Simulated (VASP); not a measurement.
Level of theory: PBEsol GGA, VASP's PBE PAW potentials (set 64) (plane waves; VASP).

Input for VASP

**INCAR**
```
ALGO  =  Normal
EDIFF  =  1E-7
ENCUT  =  400
GGA  =  PS
ICHARG  =  11
ISMEAR  =  0
LASPH  =  .True.
LCHARG  =  .False.
LMAXMIX  =  6
LORBIT  =  11
LREAL  =  .False.
LWAVE  =  .False.
NELM  =  100
PREC  =  Accurate
SIGMA  =  0.05
SYSTEM  =  CdHg3S4
```

**POSCAR**
```
CdHg3S4
1
    0.0012881610     5.8729903930     5.8682588549
    5.8729903930     0.0012881610     5.8682588549
    2.9371392770     2.9371392770     0.0000000000
Hg S Cd
3 4 1
Direct
  0.9998206192   0.9998206192   0.0003587617
  0.9996635137   0.5003488296   0.9999876567
  0.5003488296   0.9996635137   0.9999876567
  0.1249229823   0.1249229823   0.2501540353
  0.1269438394   0.6244284853   0.2486276753
  0.6244284853   0.1269438394   0.2486276753
  0.6235432260   0.6235432260   0.2529135479
  0.5003285044   0.5003285044   0.9993429912
```

### KPOINTS
```
k-points along high-symmetry lines
8
Line-mode
Reciprocal
  0.000000   0.000000   0.000000 ! GAMMA
 -0.500000  -0.500000   0.000000 ! Y

 -0.500000  -0.500000   0.000000 ! Y
 -0.625000  -0.375000   0.000000 ! C_0

 -0.375000   0.375000   0.000000 ! SIGMA_0
  0.000000   0.000000   0.000000 ! GAMMA

  0.000000   0.000000   0.000000 ! GAMMA
  0.500000   0.500000   0.500000 ! Z

  0.500000   0.500000   0.500000 ! Z
  0.125000   0.875000   0.500000 ! A_0

 -0.125000   0.125000   0.500000 ! E_0
  0.000000   0.000000   0.500000 ! T

  0.000000   0.000000   0.500000 ! T
 -0.500000  -0.500000   0.000000 ! Y

  0.000000   0.000000   0.000000 ! GAMMA
 -0.500000   0.000000   0.000000 ! S

 -0.500000   0.000000   0.000000 ! S
  0.000000   0.500000   0.500000 ! R

  0.000000   0.500000   0.500000 ! R
  0.500000   0.500000   0.500000 ! Z

  0.500000   0.500000   0.500000 ! Z
  0.000000   0.000000   0.500000 ! T
```

POTCAR, in this order: Hg S Cd (PBE.64 set). Program: vasp_std. Read from the step before: CHGCAR.

The run wrote:

File OSZICAR:
```
       N       E                     dE             d eps       ncg     rms          rms(c)
DAV:   1     0.462233454792E+03    0.46223E+03   -0.30336E+04  7576   0.125E+03
DAV:   2     0.613361960273E+01   -0.45610E+03   -0.44748E+03  8507   0.337E+02
DAV:   3    -0.214525970157E+02   -0.27586E+02   -0.27403E+02  8936   0.801E+01
DAV:   4    -0.218624254704E+02   -0.40983E+00   -0.40780E+00  8580   0.946E+00
DAV:   5    -0.218704403808E+02   -0.80149E-02   -0.80106E-02  8848   0.127E+00
DAV:   6    -0.218706483028E+02   -0.20792E-03   -0.20789E-03  8676   0.205E-01
DAV:   7    -0.218706561107E+02   -0.78079E-05   -0.78075E-05  8823   0.355E-02
DAV:   8    -0.218706564330E+02   -0.32230E-06   -0.32233E-06  8623   0.666E-03
DAV:   9    -0.218706564482E+02   -0.15181E-07   -0.15030E-07  6389   0.127E-03
   1 F= -.21870656E+02 E0= -.21868496E+02  d E =-.432153E-02
```

File OUTCAR:
```
 val. band max:        1.7245516909   @ k =   0.0000   0.0000   0.0000

 cond. band min:       1.9449942440   @ k =  -0.0714   0.0000   0.0000



 k-point     1 :       0.0000    0.0000    0.0000
  band No.  band energies     occupation
      1     -11.2894      2.00000
      2     -10.7770      2.00000
      3     -10.7536      2.00000
      4     -10.5896      2.00000
      5      -6.2396      2.00000
      6      -6.1271      2.00000
      7      -6.1013      2.00000
      8      -5.9894      2.00000
      9      -5.9248      2.00000
     10      -5.1337      2.00000
     11      -5.1054      2.00000
     12      -5.0843      2.00000
     13      -4.9184      2.00000
     14      -4.8549      2.00000
     15      -4.7856      2.00000
     16      -4.7147      2.00000
     17      -4.3640      2.00000
     18      -4.2928      2.00000
     19      -4.2891      2.00000
     20      -4.2882      2.00000
     21      -4.1963      2.00000
     22      -4.1849      2.00000
     23      -4.1302      2.00000
     24      -3.9013      2.00000
     25      -3.6668      2.00000
     26      -3.4755      2.00000
     27      -2.8628      2.00000
     28      -0.5210      2.00000
     29      -0.5106      2.00000
     30       0.6962      2.00000
     31       0.7385      2.00000
     32       0.8232      2.00000
     33       0.8629      2.00000
     34       1.4920      2.00000
     35       1.7131      1.57682
     36       1.7157      1.53331
     37       1.7246      1.36642
     38       3.3145      0.00000
     39       3.7419      0.00000
     40       5.0382      0.00000
     41       5.1952      0.00000
     42       7.7754      0.00000
     43       7.7790      0.00000

 k-point     2 :      -0.0714   -0.0714    0.0000
  band No.  band energies     occupation
      1     -11.2813      2.00000
      2     -10.7773      2.00000
      3     -10.7545      2.00000
      4     -10.5976      2.00000
      5      -6.2387      2.00000
      6      -6.1291      2.00000
...
```

The printed band edges (val. band max, cond. band min) don't enclose a true gap: the 72 electrons would fill 36 bands, and the printed val. band max is band 37 at Γ. There bands 36 and 37 lie at 1.7157 and 1.7246 eV, closer than the smearing width of 0.05 eV, which is why both are partly filled. Any gap at this level is thus close to zero.

The density is held fixed in this step, so its total energy and stress have no physical meaning. Unless said otherwise, spin-orbit coupling is left out, though it shifts the bands of the heavy elements here.

The structure was generated: CdHg3S4 was put into an ordered model structure (Amm2), which need not be its known phase. It was relaxed first.
